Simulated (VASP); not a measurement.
A run of VASP 6.6.1:

The input INCAR:

```
SYSTEM = Si37PO30
PREC     = Accurate       ! precision mode
ENCUT    = 400            ! plane-wave cutoff, eV
EDIFF    = 1E-7           ! SCF threshold, eV
ISMEAR   = 0              ! smearing method
SIGMA    = 0.02           ! smearing width, eV
LREAL    = .FALSE.        ! projectors in reciprocal space
LASPH    = .TRUE.         ! aspherical terms in the spheres
NELM     = 80             ! most SCF steps
ALGO     = Fast           ! electronic algorithm
ISIF     = 2              ! what is computed and relaxed
LWAVE    = .FALSE.        ! write WAVECAR
LCHARG   = .FALSE.        ! write CHGCAR
GGA      = PE             ! functional
NBANDS   = 206            ! bands
NELECT   = 332
```

Contents of KPOINTS:

```
regular mesh
0
G
  2 2 1
  0 0 0
```

POSCAR

```
Si37PO30
1.0
    7.6799969400      0.0000352300      0.0068515500
    0.0000352300      7.6795939000     -0.0789777700
    0.0173134200     -3.8655216700     19.4891854700
P Si O
1 37 30
Direct
    0.7487396100      0.4489364500      0.9321915400
    0.3279103400      0.2377303700      0.0250998800
    0.1709329600      0.7659116300      0.0197232600
    0.7291293000      0.2427706800      0.0057920900
    0.7856863000      0.7178535700      0.0081065800
    0.2509378100      0.5132896600      0.9386390900
    0.2465874400      0.0236059800      0.9273508900
    0.7650480600      0.9534853100      0.9405056400
    0.4984759300      0.4477038600      0.8653605300
    0.5071008600      0.9281282700      0.8694787800
    0.0017974500      0.4352757100      0.8652516800
    0.9954331200      0.9628122600      0.8583371900
    0.5029286600      0.6523039100      0.7915390500
    0.4924134600      0.1528522900      0.8010983400
    0.0050920500      0.6621046600      0.7992778300
    0.9892001300      0.1624827800      0.7852228900
    0.7604855800      0.6277524900      0.7251655300
    0.7288522800      0.1167650800      0.7226381300
    0.2454119600      0.6086149200      0.7247152700
    0.2545963700      0.1212912900      0.7240824600
    0.7465224200      0.8297287800      0.6480352900
    0.7462061500      0.3389420000      0.6591803800
    0.2479007600      0.8311261300      0.6604795200
    0.2520428100      0.3252213800      0.6474985800
    0.0125601000      0.8399046100      0.5864904600
    0.9850316200      0.2504935000      0.5864928300
    0.4824693800      0.7509492700      0.5856434300
    0.5138718300      0.3425979000      0.5840237600
    0.0188501800      0.2915567000      0.1225097000
    0.4868627000      0.7996969600      0.1216325200
    0.2476097000      0.5956491500      0.2108289500
    0.7481342100      0.0934448800      0.2077964900
    0.4991337900      0.3903045700      0.2971805800
    0.9979728400      0.8937148400      0.2975111900
    0.7485980600      0.6881079700      0.3853394100
    0.2482435300      0.1892618800      0.3854156600
    0.9993615200      0.4858237500      0.4733142700
    0.4979832900      0.9866406900      0.4729106700
    0.2759761700      0.4331614000      0.0109652900
    0.1282349700      0.9232121200      0.9795560200
    0.0843556000      0.4819673500      0.1692678500
    0.9085816600      0.1639267400      0.1646199200
    0.5880144000      0.9754037200      0.1654290200
    0.4103321900      0.6630906200      0.1680304300
    0.3426235500      0.4646694600      0.2548980900
    0.1541342100      0.7752197800      0.2543496700
    0.8448575400      0.9651497500      0.2526513100
    0.6510236800      0.2706393900      0.2515511100
    0.5965621600      0.5670839100      0.3411227100
    0.4046592900      0.2589216400      0.3416247800
    0.0925126200      0.0722371700      0.3417713100
    0.9021812800      0.7627191300      0.3417125900
    0.8412058900      0.5500745800      0.4283865600
    0.6543419100      0.8714785900      0.4279141600
    0.3385347800      0.0497878000      0.4283642400
    0.1577529800      0.3748262100      0.4280076600
    0.2035168300      0.2035857500      0.0891076300
    0.8830767900      0.3204993900      0.0622113200
    0.6317370500      0.7082239900      0.0653264900
    0.3147122200      0.8438503600      0.0793489100
    0.5365273900      0.2407143200      0.0457807200
    0.9760977400      0.7283683500      0.0498773600
    0.0631764200      0.6732325100      0.5221250300
    0.9357747800      0.3495961000      0.5221137900
    0.9998354000      0.0302031300      0.5580078900
    0.5657627600      0.1748044100      0.5201849300
    0.4320439400      0.8547804400      0.5229086700
    0.4955657800      0.5314481400      0.5549410500
```

Potentials or basis: VASP PAW PBE potentials, release 64 (P, Si, O).

The run is started by

```console
$ cat potpaw_PBE.64/P/POTCAR potpaw_PBE.64/Si/POTCAR potpaw_PBE.64/O/POTCAR > POTCAR
$ mpirun -np 1 vasp_std > vasp.out
```

Hardware: 1 thread of Intel(R) Xeon(R) 6975P-C (Granite Rapids) (shared host).

Task: How long does it take, and how much memory?

Result: Wall time 21 min on 1 thread of Intel(R) Xeon(R) 6975P-C (Granite Rapids), with other jobs on the host, peak memory 0.98 GiB. Counts: scf iterations 19, k points 4.
